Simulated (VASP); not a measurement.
# ZnHOF: constrained RPA: how the levels kept from screening move one pair's Coulomb integrals

ZnHOF, molecule in box, 4 atoms in the cell. PBE, constrained RPA for the effective Coulomb interaction; PAW potentials O_GW, Zn_GW, F_GW, H_GW (PBE set).

Room added around the molecule (Å): 8; Target states: HOMO and LUMO; Empty bands asked for: 325; Cutoff of the response function (eV): 80.

## Input

INCAR.step1:
```
ENCUT = 490
PREC = Accurate
ISMEAR = -1
SIGMA = 0.02
LASPH = T
EDIFF = 1E-7
GGA = PE
ALGO = Normal
NELM = 150
LWAVE = T
LCHARG = F
```

INCAR.step2, as INCAR.step1 but for:
```
- NELM = 150
+ NELM = 40
+ NELMIN = 12
+ NBANDS = 338
+ LOPTICS = T
```

INCAR.step3:
```
ENCUT = 490
PREC = Accurate
ISMEAR = -1
SIGMA = 0.02
LASPH = T
GGA = PE
ALGO = CRPA
NBANDS = 340
ENCUTGW = 80
PRECFOCK = Fast
LOCALIZED_BASIS = BLOCH
LWAVE = F
LCHARG = F
NTARGET_STATES = 13 14
```

INCAR.step4, as INCAR.step3 but for:
```
+ NCRPA_BANDS = 13 14
```

INCAR.step5 to INCAR.step6 change the same tag again: NCRPA_BANDS = 12 13 14 15, 10 11 12 13 14 15 16.

KPOINTS:
```
k-points
0
Gamma
  1 1 1
```

POSCAR:
```
ZnHOF
1.0
   11.0200000000      0.0000000000      0.0000000000
    0.0000000000      9.8200000000      0.0000000000
    0.0000000000      0.0000000000     10.0000000000
O Zn F H
1 1 1 1
Direct
    0.3627676900      0.5324338100      0.4751500000
    0.5035299500      0.4726680200      0.5338099900
    0.6372323100      0.4073218000      0.6001800000
    0.3672413800      0.5926782000      0.3998200000
```

Commands (each step's output is kept before the next begins):
```
cat potpaw_PBE.64/O_GW/POTCAR potpaw_PBE.64/Zn_GW/POTCAR potpaw_PBE.64/F_GW/POTCAR potpaw_PBE.64/H_GW/POTCAR > POTCAR
cp INCAR.step1 INCAR
mpirun -np 4 vasp_std > vasp.out
cp INCAR.step2 INCAR
mpirun -np 4 vasp_std > vasp.out
cp INCAR.step3 INCAR
mpirun -np 4 vasp_std > vasp.out
rm WFULL*.tmp
cp INCAR.step4 INCAR
mpirun -np 4 vasp_std > vasp.out
rm WFULL*.tmp
cp INCAR.step5 INCAR
mpirun -np 4 vasp_std > vasp.out
rm WFULL*.tmp
cp INCAR.step6 INCAR
mpirun -np 4 vasp_std > vasp.out
```

## Result

- Smallest screened Coulomb mean in the table (eV): 7.67
- Largest (eV): 7.99

The same integrals with different levels kept from screening:

| Transitions left out of the screening | Number of target states | Screened Coulomb mean (eV) | Screened exchange between states (eV) | Bare exchange between states (eV) |
|---|---|---|---|---|
| nothing | 2 | 7.67 | 0.19 | 0.21 |
| HOMO and LUMO (bands 13 to 14) | 2 | 7.67 | 0.19 | 0.21 |
| HOMO-1 to LUMO+1 (bands 12 to 15) | 2 | 7.77 | 0.19 | 0.21 |
| HOMO-3 to LUMO+2 (bands 10 to 16) | 2 | 7.99 | 0.19 | 0.21 |

Target levels:

| Band | Energy (eV) | Occupation |
|---|---|---|
| 13 | -6.93 | 1.00 |
| 14 | -2.25 | 0.00 |

VASP 6.6.1 took 193 s on 4 cores (Intel Xeon Platinum 8488C (Sapphire Rapids)), a shared host.
